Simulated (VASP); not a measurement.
Level of theory: optB86b-vdW, VASP's PBE PAW potentials (set 64) (plane waves; VASP).

The input files of a VASP run:

**POSCAR**
```
Ba
1
   -2.4529480198     2.4529480198     2.4529480198
    2.4529480198    -2.4529480198     2.4529480198
    2.4529480198     2.4529480198    -2.4529480198
Ba
1
Direct
  0.0000000000   0.0000000000   0.0000000000
```

**KPOINTS**
```
k-points along high-symmetry lines
15
Line-mode
Reciprocal
  0.000000   0.000000   0.000000 ! GAMMA
  0.500000  -0.500000   0.500000 ! H

  0.500000  -0.500000   0.500000 ! H
  0.000000  -0.000000   0.500000 ! N

  0.000000  -0.000000   0.500000 ! N
  0.000000   0.000000   0.000000 ! GAMMA

  0.000000   0.000000   0.000000 ! GAMMA
  0.250000   0.250000   0.250000 ! P

  0.250000   0.250000   0.250000 ! P
  0.500000  -0.500000   0.500000 ! H

  0.250000   0.250000   0.250000 ! P
  0.000000  -0.000000   0.500000 ! N
```

**INCAR**
```
# general
SYSTEM   = Ba
PREC     = Accurate
ENCUT    = 520
LREAL    = .False.
LASPH    = .True.
ICHARG   = 11

# electronic loop
EDIFF    = 1E-7
NELM     = 100
ALGO     = Normal
LMAXMIX  = 4

# smearing
ISMEAR   = 0
SIGMA    = 0.05

# functional
GGA      = MK
LUSE_VDW = .True.
AGGAC    = 0.0
PARAM1   = 0.1234
PARAM2   = 1.0

# output
LWAVE    = .False.
LCHARG   = .False.
LORBIT   = 11
```

POTCAR, in this order: Ba_sv (PBE.64 set). Program: vasp_std. Read from the step before: CHGCAR.

The resulting files:

**OSZICAR**
```
       N       E                     dE             d eps       ncg     rms          rms(c)
DAV:   1     0.571946613109E+02    0.57195E+02   -0.43550E+03  1620   0.916E+02
DAV:   2     0.191650960288E+01   -0.55278E+02   -0.54183E+02  1891   0.151E+02
DAV:   3    -0.226630884411E+00   -0.21431E+01   -0.21363E+01  2145   0.343E+01
DAV:   4    -0.269357379599E+00   -0.42726E-01   -0.42677E-01  2394   0.412E+00
DAV:   5    -0.269840168263E+00   -0.48279E-03   -0.48271E-03  2321   0.285E-01
DAV:   6    -0.269841463055E+00   -0.12948E-05   -0.12948E-05  2357   0.145E-02
DAV:   7    -0.269841473402E+00   -0.10347E-07   -0.10312E-07  2425   0.888E-04
   1 F= -.26984147E+00 E0= -.26939171E+00  d E =-.899534E-03
```

**OUTCAR**
```
 val. band max:        1.8329497625   @ k =   0.1607   0.1607   0.3393

 cond. band min:       1.8559062975   @ k =   0.3214  -0.3214   0.3214



 k-point     1 :       0.0000    0.0000    0.0000
  band No.  band energies     occupation
      1     -26.9815      2.00000
      2     -11.8637      2.00000
      3     -11.8637      2.00000
      4     -11.8637      2.00000
      5      -0.9896      2.00000
      6       3.7097      0.00000
      7       3.7097      0.00000
      8       3.7097      0.00000
      9       5.1763      0.00000

 k-point     2 :       0.0357   -0.0357    0.0357
  band No.  band energies     occupation
      1     -26.9801      2.00000
      2     -11.8747      2.00000
      3     -11.8684      2.00000
      4     -11.8684      2.00000
      5      -0.9371      2.00000
      6       3.6923      0.00000
      7       3.6923      0.00000
      8       3.7351      0.00000
      9       5.0495      0.00000

 k-point     3 :       0.0714   -0.0714    0.0714
  band No.  band energies     occupation
      1     -26.9759      2.00000
      2     -11.9060      2.00000
      3     -11.8823      2.00000
      4     -11.8823      2.00000
      5      -0.7826      2.00000
      6       3.6490      0.00000
      7       3.6490      0.00000
      8       3.8113      0.00000
      9       4.7179      0.00000

 k-point     4 :       0.1071   -0.1071    0.1071
  band No.  band energies     occupation
      1     -26.9693      2.00000
      2     -11.9530      2.00000
      3     -11.9047      2.00000
      4     -11.9047      2.00000
      5      -0.5360      2.00000
      6       3.6007      0.00000
      7       3.6007      0.00000
      8       3.9372      0.00000
      9       4.2838      0.00000

 k-point     5 :       0.1429   -0.1429    0.1429
  band No.  band energies     occupation
      1     -26.9606      2.00000
      2     -12.0096      2.00000
      3     -11.9346      2.00000
      4     -11.9346      2.00000
...
```

The density is held fixed in this step, so its total energy and stress have no physical meaning. Ba is a metal here: the band maximum and minimum in OUTCAR are only the sampled levels next to the Fermi level, not the edges of a gap, and that Fermi level and the occupations come from filling the k-points of the path alone. Unless said otherwise, spin-orbit coupling is left out, though it shifts the bands of the heavy elements here.

The compound is Ba in the bcc structure. It was relaxed first, which changed the volume by -7 %.
